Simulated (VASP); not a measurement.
Write the native input for VASP 6.6.1 that does the following.

```yaml
Task: relaxation of cell and atoms
Functional: PBE
Potentials_or_basis: VASP PAW PBE potentials, release 64 (Al)
Cutoff: 600 eV
k_mesh: 13 × 13 × 4
Occupations: fermi-dirac, width 0.1 eV
Spin: no spin polarisation
Target_pressure: 13 GPa
Dipole_correction: no
Further_INCAR_settings: ALGO = Normal; EDIFF = 1e-06; IBRION = 2; EDIFFG = -0.005; NSW = 60; ISIF = 3
Target_pressure: 13 GPa
```

The structure of Al lies in POSCAR:

```
Al
1.0
    2.7427054310      0.0000000000      0.0000000000
   -1.3713527155      2.3752525783      0.0000000000
    0.0000000000      0.0000000000      8.9137926507
Al
4
Direct
    0.0000000000      0.0000000000      0.0000000000
    0.0000000000      0.0000000000      0.5000000000
    0.3333333333      0.6666666667      0.2500000000
    0.6666666667      0.3333333333      0.7500000000
```

This isn't the form of Al at room conditions, which is fcc.

One way to write it, as run:

INCAR

```
SYSTEM = Al
ALGO = Normal
EDIFF = 1E-6
EDIFFG = -0.005
ENCUT = 600
GGA = PE
IBRION = 2
ISIF = 3
ISMEAR = -1
LASPH = .TRUE.
LCHARG = .FALSE.
LREAL = .FALSE.
LWAVE = .FALSE.
NELM = 100
NSW = 60
PREC = Accurate
PSTRESS = 130.0
SIGMA = 0.1
```

KPOINTS

```
k-points
0
G
  13 13 4
  0 0 0
```

Potentials or basis: VASP PAW PBE potentials, release 64 (Al).

Launch:

```sh
$ cat potpaw_PBE.64/Al/POTCAR > POTCAR
$ mpirun -np 1 vasp_std > vasp.out
```

It gave:

The relaxed volume is 14.57 Å³/atom and the relaxed cell is a = 2.739 Å, b = 2.739 Å, c = 8.972 Å, α = 90.00°, β = 90.00°, γ = 120.00°. The space group after relaxing (to 0.05 Å) is P6_3/mmc (No. 194) and the energy change on relaxing (the enthalpy is what falls) is -4.7 meV/atom. The ionic steps are 5, the pressure after relaxing is 13.0 GPa and the band gap on the k mesh is none (metal or under the smearing width).

Caveat: the cell is relaxed towards a set pressure, so the enthalpy falls and the energy may rise.

Run time: 39 s on 1 thread of Intel(R) Xeon(R) 6975P-C (Granite Rapids), with other jobs on the host, peak memory 0.2 GiB.
